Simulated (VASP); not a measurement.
Output of a VASP run:

**OUTCAR**
```
 ion  position               nearest neighbor table
   1  0.000  0.000  0.277-  11 2.03  11 2.03  12 2.17  12 2.17
   2  0.500  0.500  0.322-  12 2.15  12 2.15  11 2.17  11 2.17  14 2.18  14 2.18
   3  0.000  0.000  0.375-  13 2.13  13 2.13  14 2.17  14 2.17  11 2.24  11 2.24
   4  0.500  0.500  0.424-  13 2.17  13 2.17  16 2.17  16 2.17  14 2.17  14 2.17
   5  0.000  0.000  0.475-  15 2.16  15 2.16  16 2.17  16 2.17  13 2.19  13 2.19
   6  0.500  0.500  0.525-  16 2.16  16 2.16  15 2.17  15 2.17  18 2.19  18 2.19
   7  0.000  0.000  0.576-  18 2.17  18 2.17  15 2.17  15 2.17  17 2.17  17 2.17
   8  0.500  0.500  0.625-  18 2.13  18 2.13  17 2.17  17 2.17  20 2.24  20 2.24
   9  0.000  0.000  0.678-  19 2.15  19 2.15  20 2.17  20 2.17  17 2.18  17 2.18
  10  0.500  0.500  0.723-  20 2.03  20 2.03  19 2.17  19 2.17
  11  0.500  0.000  0.321-   1 2.03   1 2.03   2 2.17   2 2.17   3 2.24   3 2.24
  12  0.000  0.500  0.273-   2 2.15   2 2.15   1 2.17   1 2.17
  13  0.500  0.000  0.424-   3 2.13   3 2.13   4 2.17   4 2.17   5 2.19   5 2.19
  14  0.000  0.500  0.373-   3 2.17   3 2.17   4 2.17   4 2.17   2 2.18   2 2.18
  15  0.500  0.000  0.525-   5 2.16   5 2.16   6 2.17   6 2.17   7 2.17   7 2.17
  16  0.000  0.500  0.475-   6 2.16   6 2.16   5 2.17   5 2.17   4 2.17   4 2.17
  17  0.500  0.000  0.627-   8 2.17   8 2.17   7 2.17   7 2.17   9 2.18   9 2.18
  18  0.000  0.500  0.576-   8 2.13   8 2.13   7 2.17   7 2.17   6 2.19   6 2.19
  19  0.500  0.000  0.727-   9 2.15   9 2.15  10 2.17  10 2.17
  20  0.000  0.500  0.679-  10 2.03  10 2.03   9 2.17   9 2.17   8 2.24   8 2.24
  LATTYP: Found a simple orthorhombic cell.
 ALAT       =     3.0647598388
 B/A-ratio  =     1.4142137298
 C/A-ratio  =     9.8991244285
 Subroutine PRICEL returns:
 Original cell was already a primitive cell.
 Subroutine GETGRP returns: Found  8 space group operations
The static configuration has the point symmetry C_2v.
 The point group associated with its full space group is D_2h.
The dynamic configuration has the point symmetry C_2v.
 Subroutine INISYM returns: Found  8 space group operations
 Subroutine IBZKPT returns following result:
 Found     20 irreducible k-points:

 Following reciprocal coordinates:
            Coordinates               Weight
  0.000000  0.000000  0.000000      1.000000
  0.111111  0.000000  0.000000      2.000000
  0.222222  0.000000  0.000000      2.000000
  0.333333  0.000000  0.000000      2.000000
  0.444444  0.000000  0.000000      2.000000
  0.000000  0.142857  0.000000      2.000000
  0.111111  0.142857  0.000000      4.000000
  0.222222  0.142857  0.000000      4.000000
  0.333333  0.142857  0.000000      4.000000
  0.444444  0.142857  0.000000      4.000000
  0.000000  0.285714  0.000000      2.000000
  0.111111  0.285714  0.000000      4.000000
  0.222222  0.285714  0.000000      4.000000
  0.333333  0.285714  0.000000      4.000000
  0.444444  0.285714  0.000000      4.000000
  0.000000  0.428571  0.000000      2.000000
  0.111111  0.428571  0.000000      4.000000
  0.222222  0.428571  0.000000      4.000000
  0.333333  0.428571  0.000000      4.000000
  0.444444  0.428571  0.000000      4.000000
   k-points           NKPTS =     20   k-points in BZ     NKDIM =     20   number of bands    NBANDS=     96
   number of dos      NEDOS =    301   number of ions     NIONS =     20
   total plane-waves  NPLWV =  61440
   dimension x,y,z NGX =    16 NGY =   24 NGZ =  160
   dimension x,y,z NGXF=    32 NGYF=   48 NGZF=  320
   ions per type =              10  10
   PREC   = normal    normal or accurate (medium, high low for compatibility)
   ISTART =      0    job   : 0-new  1-cont  2-samecut
   ICHARG =      2    charge: 1-file 2-atom 10-const
   ISPIN  =      1    spin polarized calculation?
   LNONCOLLINEAR =      F non collinear calculations
   LSORBIT =      F    spin-orbit coupling
   INIWAV =      1    electr: 0-lowe 1-rand  2-diag
   ENCUT  =  450.0 eV  33.07 Ry    5.75 a.u.   5.30  7.50 52.48*2*pi/ulx,y,z
   NELM   =    100;   NELMIN=  4; NELMDL= -5     # of ELM steps
   EDIFF  = 0.1E-04   stopping-criterion for ELM
   LREAL  =      T    real-space projection
   NLSPLINE    = F    spline interpolate recip. space projectors
   LMAXMIX     =    4 max onsite mixed and CHGCAR
   VOSKOWN=      0    Vosko Wilk Nusair interpolation
   EDIFFG = -.3E-01   stopping-criterion for IOM
   NSW    =    120    number of steps for IOM
   NBLOCK =      1;   KBLOCK =    120    inner block; outer block
...
```

File OSZICAR:
```
       N       E                     dE             d eps       ncg     rms          rms(c)
DAV:   1     0.222719132697E+04    0.22272E+04   -0.76546E+04  4080   0.165E+03
DAV:   2     0.170462862268E+03   -0.20567E+04   -0.19977E+04  3928   0.551E+02
DAV:   3    -0.185434996970E+03   -0.35590E+03   -0.34576E+03  5808   0.202E+02
DAV:   4    -0.235708731398E+03   -0.50274E+02   -0.49965E+02  5968   0.665E+01
DAV:   5    -0.239919121283E+03   -0.42104E+01   -0.42084E+01  5920   0.191E+01    0.586E+01
DAV:   6    -0.191099547083E+03    0.48820E+02   -0.56539E+02  5512   0.907E+01    0.249E+01
DAV:   7    -0.185646194879E+03    0.54534E+01   -0.13715E+02  5256   0.443E+01    0.153E+01
DAV:   8    -0.183847665664E+03    0.17985E+01   -0.38022E+01  5528   0.305E+01    0.124E+01
DAV:   9    -0.181966803435E+03    0.18809E+01   -0.28737E+01  5944   0.248E+01    0.818E+00
DAV:  10    -0.181479691265E+03    0.48711E+00   -0.11134E+01  5328   0.115E+01    0.365E+00
DAV:  11    -0.181182108037E+03    0.29758E+00   -0.15211E+00  5824   0.865E+00    0.233E+00
DAV:  12    -0.181144192465E+03    0.37916E-01   -0.67512E-01  5504   0.400E+00    0.166E+00
DAV:  13    -0.181142232506E+03    0.19600E-02   -0.29706E-01  5368   0.428E+00    0.906E-01
DAV:  14    -0.181129159160E+03    0.13073E-01   -0.11251E-01  5408   0.197E+00    0.335E-01
DAV:  15    -0.181129990532E+03   -0.83137E-03   -0.14455E-02  5120   0.625E-01    0.200E-01
DAV:  16    -0.181130161235E+03   -0.17070E-03   -0.44343E-03  5608   0.556E-01    0.110E-01
DAV:  17    -0.181130634915E+03   -0.47368E-03   -0.21875E-03  5840   0.305E-01    0.688E-02
DAV:  18    -0.181131126270E+03   -0.49135E-03   -0.75271E-04  5288   0.133E-01    0.427E-02
DAV:  19    -0.181131820690E+03   -0.69442E-03   -0.47742E-04  4528   0.787E-02    0.330E-02
DAV:  20    -0.181132288877E+03   -0.46819E-03   -0.22923E-04  4568   0.837E-02    0.232E-02
DAV:  21    -0.181132590753E+03   -0.30188E-03   -0.12796E-04  4232   0.687E-02    0.163E-02
DAV:  22    -0.181132792871E+03   -0.20212E-03   -0.43529E-05  3560   0.353E-02    0.927E-03
DAV:  23    -0.181132923193E+03   -0.13032E-03   -0.20907E-05  3112   0.208E-02    0.459E-03
DAV:  24    -0.181132978746E+03   -0.55554E-04   -0.11820E-05  2928   0.117E-02    0.397E-03
DAV:  25    -0.181133010045E+03   -0.31298E-04   -0.25656E-06  2656   0.644E-03    0.259E-03
DAV:  26    -0.181133047114E+03   -0.37070E-04   -0.63914E-06  2856   0.634E-03    0.251E-03
DAV:  27    -0.181133078692E+03   -0.31578E-04   -0.16970E-06  2648   0.569E-03    0.162E-03
DAV:  28    -0.181133102812E+03   -0.24120E-04   -0.19101E-06  2696   0.316E-03    0.982E-04
DAV:  29    -0.181133115269E+03   -0.12457E-04   -0.10273E-06  2632   0.408E-03    0.102E-03
DAV:  30    -0.181133120015E+03   -0.47461E-05   -0.52297E-07  2552   0.211E-03
   1 F= -.18113312E+03 E0= -.18113170E+03  d E =-.181133E+03
       N       E                     dE             d eps       ncg     rms          rms(c)
DAV:   1    -0.181132589215E+03    0.52605E-03   -0.88464E-02  4280   0.221E+00    0.788E-02
DAV:   2    -0.181133601557E+03   -0.10123E-02   -0.11130E-02  4808   0.498E-01    0.904E-02
DAV:   3    -0.181133559967E+03    0.41591E-04   -0.11884E-03  5608   0.273E-01    0.507E-02
DAV:   4    -0.181133568938E+03   -0.89709E-05   -0.26694E-04  5376   0.144E-01    0.400E-02
DAV:   5    -0.181133536880E+03    0.32058E-04   -0.16654E-04  5064   0.114E-01    0.134E-02
DAV:   6    -0.181133537803E+03   -0.92321E-06   -0.47887E-05  4104   0.407E-02
   2 F= -.18113354E+03 E0= -.18113216E+03  d E =-.417788E-03
```

OUTCAR:
```
------------------------ aborting loop because EDIFF is reached ----------------------------------------
  FORCE on cell =-STRESS in cart. coord.  units (eV):
  Direction    XX          YY          ZZ          XY          YZ          ZX
  --------------------------------------------------------------------------------------
  Total        4.2638323     -9.2704921     -1.2929428      0.0000000      0.0000000      0.0000000
  in kB       16.9515543    -36.8563390     -5.1403031      0.0000000      0.0000000      0.0000000
  external PRESSURE =      -8.3483626 kB  Pullay stress =       0.0000000 kB
  volume of cell :      403.00
      direct lattice vectors                 reciprocal lattice vectors
     3.064759839  0.000000000  0.000000000     0.326289841  0.000000000  0.000000000
     0.000000000  4.334225443  0.000000000     0.000000000  0.230721732  0.000000000
     0.000000000  0.000000000 30.338438988     0.000000000  0.000000000  0.032961485
 POSITION                                       TOTAL-FORCE (eV/Angst)
 -----------------------------------------------------------------------------------
      0.00000      0.00000      8.41127         0.000000      0.000000      0.017373
      1.53238      2.16711      9.77572         0.000000      0.000000      0.006902
      0.00000      0.00000     11.38177         0.000000      0.000000      0.014618
      1.53238      2.16711     12.86811         0.000000      0.000000      0.011422
      0.00000      0.00000     14.41492         0.000000      0.000000      0.006456
      1.53238      2.16711     15.92352         0.000000      0.000000     -0.006456
      0.00000      0.00000     17.47033         0.000000      0.000000     -0.011422
      1.53238      2.16711     18.95667         0.000000      0.000000     -0.014618
      0.00000      0.00000     20.56272         0.000000      0.000000     -0.006902
      1.53238      2.16711     21.92717         0.000000      0.000000     -0.017373
      1.53238      0.00000      9.74890         0.000000      0.000000      0.003734
      0.00000      2.16711      8.27258         0.000000      0.000000     -0.012827
      1.53238      0.00000     12.85490         0.000000      0.000000      0.012399
      0.00000      2.16711     11.33224         0.000000      0.000000      0.015429
      1.53238      0.00000     15.93507         0.000000      0.000000     -0.012844
      0.00000      2.16711     14.40337         0.000000      0.000000      0.012844
      1.53238      0.00000     19.00620         0.000000      0.000000     -0.015429
      0.00000      2.16711     17.48354         0.000000      0.000000     -0.012399
      1.53238      0.00000     22.06586         0.000000      0.000000      0.012827
      0.00000      2.16711     20.58954         0.000000      0.000000     -0.003734
 -----------------------------------------------------------------------------------
    total drift:                                0.000000      0.000000     -0.000000
  FREE ENERGIE OF THE ION-ELECTRON SYSTEM (eV)
  ---------------------------------------------------
  free  energy   TOTEN  =      -181.1335378029 eV

  energy  without entropy=     -181.1294172237  energy(sigma->0) =     -181.13216428

 reached required accuracy - stopping structural energy minimisation
```
(Selected blocks of OUTCAR.)

File POSCAR:
```
TiC(110) slab
1
    3.0647598388    -0.0000000000    -0.0000000000
   -0.0000000000     4.3342254426     0.0000000000
    0.0000000000     0.0000000000    30.3384389876
Ti C
10 10
Direct
  0.0000000000   0.0000000000   0.2772806335
  0.5000000000   0.5000000000   0.3222182821
  0.0000000000   0.0000000000   0.3751129370
  0.5000000000   0.5000000000   0.4241484898
  0.0000000000   0.0000000000   0.4750948835
  0.5000000000   0.5000000000   0.5249051165
  0.0000000000   0.0000000000   0.5758515102
  0.5000000000   0.5000000000   0.6248870630
  0.0000000000   0.0000000000   0.6777817179
  0.5000000000   0.5000000000   0.7227193665
  0.5000000000   0.0000000000   0.3212761612
  0.0000000000   0.5000000000   0.2727152860
  0.5000000000   0.0000000000   0.4237060857
  0.0000000000   0.5000000000   0.3734882606
  0.5000000000   0.0000000000   0.5253143810
  0.0000000000   0.5000000000   0.4746856190
  0.5000000000   0.0000000000   0.6265117394
  0.0000000000   0.5000000000   0.5762939143
  0.5000000000   0.0000000000   0.7272847140
  0.0000000000   0.5000000000   0.6787238388
```

Task: Reconstruct the remaining input files.

Result: Several could match; the one computed here: the input of the run itself, PBE GGA, plane waves, VASP's PBE PAW potentials (set 64).

KPOINTS:
```
Automatic mesh
0
Gamma
9 7 1
0 0 0
```

**INCAR**
```
! general
SYSTEM  = TiC(110) slab
PREC    = Normal
ENCUT   = 450   ! plane-wave cut-off (eV)
LREAL   = Auto   ! projection in real space or not
LASPH   = .TRUE.

! electronic loop
EDIFF   = 1E-5   ! SCF stop (eV)
NELM    = 100
NELMIN  = 4
ALGO    = Normal   ! blocked Davidson
LMAXMIX = 4   ! l cut-off of mixed one-centre charges

! smearing
ISMEAR  = 1   ! Methfessel-Paxton
SIGMA   = 0.1

! functional
GGA     = PE   ! PBE

! ions
IBRION  = 2   ! conjugate gradients
NSW     = 120
ISIF    = 2
EDIFFG  = -0.03   ! ionic stop

! output
LWAVE   = .TRUE.
LCHARG  = .FALSE.

! other
LDIPOL  = .TRUE.
IDIPOL  = 3
DIPOL   = 0.5 0.5 0.5
```

POTCAR, in this order: Ti_sv C (PBE.64 set). Program: vasp_std.

At this cut-off the stress carries a Pulay error, which pulls relaxed volumes low.

The cell is a thin slab with vacuum, built from TiC (rock salt): (110) face.
